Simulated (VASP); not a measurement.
Input:

```
CELL_PARAMETERS angstrom
      4.90801     0.00000     0.00000
      0.00000     4.90801     0.00000
      0.00000     0.00000     3.42762
ATOMIC_POSITIONS crystal
  Pb 0.00000 0.00000 0.00000
  Pb 0.50000 0.50000 0.50000
  O  0.30688 0.30688 0.00000
  O  0.80688 0.19312 0.50000
  O  0.19312 0.80688 0.50000
  O  0.69312 0.69312 0.00000
```

Method: PBE GGA, VASP's PBE PAW potentials (set 64) (plane waves; VASP 6.6.1). Settings: 620 eV cut-off, 5×5×7 Γ-centred mesh, Gaussian smearing of 0.050 eV, potentials Pb_d O.

Energy and stress use the plane-wave basis of the starting cell.

**Question.** The ions, cell shape and volume at an external pressure of 20.0 GPa are relaxed. Which structure does the run end with?

**Answer.** 
```
CELL_PARAMETERS angstrom
      4.78350     0.00000     0.00000
      0.00000     4.78350     0.00000
      0.00000     0.00000     3.41729
ATOMIC_POSITIONS crystal
  Pb 0.00000 0.00000 0.00000
  Pb 0.50000 0.50000 0.50000
  O  0.30717 0.30717 0.00000
  O  0.80717 0.19283 0.50000
  O  0.19283 0.80717 0.50000
  O  0.69283 0.69283 0.00000
```
Space group P4_2/mnm (136), at a tolerance of 0.03 Å.

**Question.** How do energy and volume change from the first to the last step?

**Answer.** The energy (σ→0) changes by +66.1 meV/atom and the volume by -5.3 %, in 8 ionic steps.

The compound is PbO2 in the rutile structure. The starting cell is already compressed, with a computed pressure of 9.8 GPa, and this run relaxes it further under an external pressure of 20 GPa, so the changes aren't those from zero pressure. Real PbO2 leaves the rutile structure for denser ones below 20 GPa. Symmetry was kept, so distortions that lower it aren't found.
